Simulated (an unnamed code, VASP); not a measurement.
**Two plane-wave programs on SnSeS**

```
CELL_PARAMETERS angstrom
3.67026 0.00000 0.00000
-1.83513 3.17854 0.00000
0.00000 0.00000 32.00000
ATOMIC_POSITIONS crystal
Sn 0.00000 0.00000 0.50167
S 0.33333 0.66667 0.55124
Se 0.33333 0.66667 0.44709
```

The cell was built by a generator and needn't be a form met in nature.

Alike in both runs: functional PBE; dispersion D3(BJ); k mesh 12 × 12 × 1; occupations gaussian, width 0.01 eV; no spin polarisation.

The unnamed code relaxed the structure, and its values are those at the end. VASP's run is a single point on that final structure, the one shown.

|  | VASP | unnamed code |
| --- | --- | --- |
| version | VASP 6.6.1 | unnamed code |
| potentials or method | VASP PAW PBE potentials, release 64 (Sn_d, S, Se) | scalar-relativistic, plane waves, PAW |
| plane-wave cutoff (eV) | 520 | 420 |
| valence electrons in the cell | 26 | 36 |

The unnamed code gave:

```
gap on the k mesh at the Fermi level (eV) : 0.16
least direct gap on the mesh (eV)         : 0.61
rms of the force components (eV/Å)        : 0.000
```

Task: What did VASP give for the same quantities?

Result: gap on the k mesh at the Fermi level (eV): 0.16; least direct gap on the mesh (eV): 0.61; rms of the force components (eV/Å): 0.007.

The two sets of potentials don't hold the same shells in valence.

Caveats: spin-orbit coupling is left out, which moves the levels of the heavy elements.
